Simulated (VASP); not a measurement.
Here is the system:

```
CELL_PARAMETERS angstrom
      4.12189     0.00000     0.00000
      0.00000     4.12189     0.00000
      0.00000     0.00000     5.90574
ATOMIC_POSITIONS crystal
  Zn 0.50000 0.50000 0.50000
  Cd 0.00000 0.00000 0.00000
  Se 0.00000 0.50000 0.72628
  Se 0.50000 0.00000 0.27372
```

The numbers are results of PBEsol GGA, VASP's PBE PAW potentials (set 64) (plane waves; VASP), not measurements. Run with 400 eV cut-off, 6×6×4 Γ-centred mesh, tetrahedra with Blöchl corrections, potentials Zn Cd Se.

### Question
Tabulate the total density of states (states/eV per cell) against energy (eV; zero at the valence-band maximum or, without a gap, the Fermi level).

### Answer

(E (eV), DOS (states/eV)): (-9.91, 0.00); (-9.68, 0.00); (-9.46, 0.00); (-9.24, 0.00); (-8.90, 0.00); (-8.68, 0.00); (-8.46, 0.00); (-8.24, 0.00); (-8.01, 0.00); (-7.79, 19.4); (-7.57, 21.7); (-7.34, 0.00); (-7.01, 0.00); (-6.79, 0.00); (-6.56, 0.01); (-6.34, 17.0); (-6.12, 11.4); (-5.89, 0.00); (-5.67, 0.00); (-5.34, 0.00); (-5.11, 0.00); (-4.89, 0.76); (-4.67, 3.47); (-4.44, 3.30); (-4.22, 1.55); (-4.00, 2.55); (-3.66, 1.36); (-3.44, 0.97); (-3.22, 0.78); (-3.00, 0.65); (-2.77, 2.00); (-2.55, 3.53); (-2.33, 3.46); (-2.10, 3.44); (-1.77, 4.79); (-1.55, 4.18); (-1.32, 3.08); (-1.10, 3.54); (-0.88, 2.88); (-0.65, 3.07); (-0.43, 1.67); (-0.10, 0.16); (0.13, 0.00); (0.35, 0.00); (0.57, 0.00); (0.79, 0.00); (1.02, 0.00); (1.24, 0.01); (1.57, 0.04); (1.80, 0.06); (2.02, 0.10); (2.24, 0.25); (2.47, 0.52); (2.69, 0.93); (2.91, 1.27); (3.14, 1.78); (3.47, 3.39); (3.69, 2.94); (3.92, 2.69); (4.14, 2.44)
The gap is 0.73 eV, direct at Γ: the light foot of the conduction band is too thin to show at this mesh and rounding. The rows are single points of a finer energy grid, so the narrow d peaks below -5 eV can't be integrated from them.
Within 2 eV below the valence-band maximum the largest weight inside VASP's projection spheres is Se p.

The structure comes from a computed database's ZnCdSe2 entry (P-4m2); how it stands against other phases isn't given here. It was relaxed first.
